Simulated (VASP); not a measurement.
All values below come from PBE GGA, VASP's PBE PAW potentials (set 64) (plane waves; VASP).

VASP input:

File KPOINTS:
```
Automatic mesh
0
Gamma
11 11 11
0 0 0
```

### INCAR
```
ALGO  =  Normal
EDIFF  =  1E-6
EDIFFG  =  -0.02
ENCUT  =  500
GGA  =  PE
IBRION  =  2
ISIF  =  3
ISMEAR  =  1
LASPH  =  .TRUE.
LCHARG  =  .FALSE.
LMAXMIX  =  6
LREAL  =  .FALSE.
LWAVE  =  .FALSE.
NELM  =  100
NSW  =  40
PREC  =  Accurate
PSTRESS  =  50
SIGMA  =  0.1
SYSTEM  =  AuZn
```

POSCAR:
```
AuZn
1
    3.1877048769     0.0000000000     0.0000000000
    0.0000000000     3.1877048769     0.0000000000
    0.0000000000     0.0000000000     3.1877048769
Zn Au
1 1
Direct
  0.5000000000   0.5000000000   0.5000000000
  0.0000000000   0.0000000000   0.0000000000
```

POTCAR, in this order: Zn Au (PBE.64 set). Program: vasp_std.

Energy and stress use the plane-wave basis of the starting cell. Unless said otherwise, spin-orbit coupling is left out, though it shifts the bands of the heavy elements here.

Problem. What does the run give for the energy per atom (σ→0), volume per atom, band gap (on the k-mesh)?

Solution. 
* **energy per atom (σ→0)**: -2.366 eV/atom
* **band gap (on the k-mesh)**: none (metal, semimetal or under 0.01 eV)
* **volume per atom**: 15.59 Å³/atom

**OSZICAR**
```
...
DAV:   2    -0.476419087301E+01    0.35983E+00   -0.11231E+00  1939   0.219E+01    0.161E+00
DAV:   3    -0.473978323827E+01    0.24408E-01   -0.49785E-02  1845   0.258E+00    0.106E+00
DAV:   4    -0.473230951860E+01    0.74737E-02   -0.62693E-03  2521   0.189E+00    0.207E-01
DAV:   5    -0.473170687854E+01    0.60264E-03   -0.12798E-03  1849   0.453E-01    0.329E-02
DAV:   6    -0.473171302461E+01   -0.61461E-05   -0.61523E-05  1869   0.720E-02    0.151E-02
DAV:   7    -0.473171586326E+01   -0.28387E-05   -0.65644E-06  2354   0.102E-01    0.240E-03
DAV:   8    -0.473171600782E+01   -0.14456E-06   -0.19186E-06  1049   0.296E-02
   3 F= -.37588210E+01 E0= -.37587952E+01  d E =-.200142E-01
```

The compound is AuZn in the CsCl type structure. This run relaxes it under an external pressure of 5 GPa. Symmetry was kept, so distortions that lower it aren't found. The electron count is odd and the run is not spin-polarised, which forces a metal.
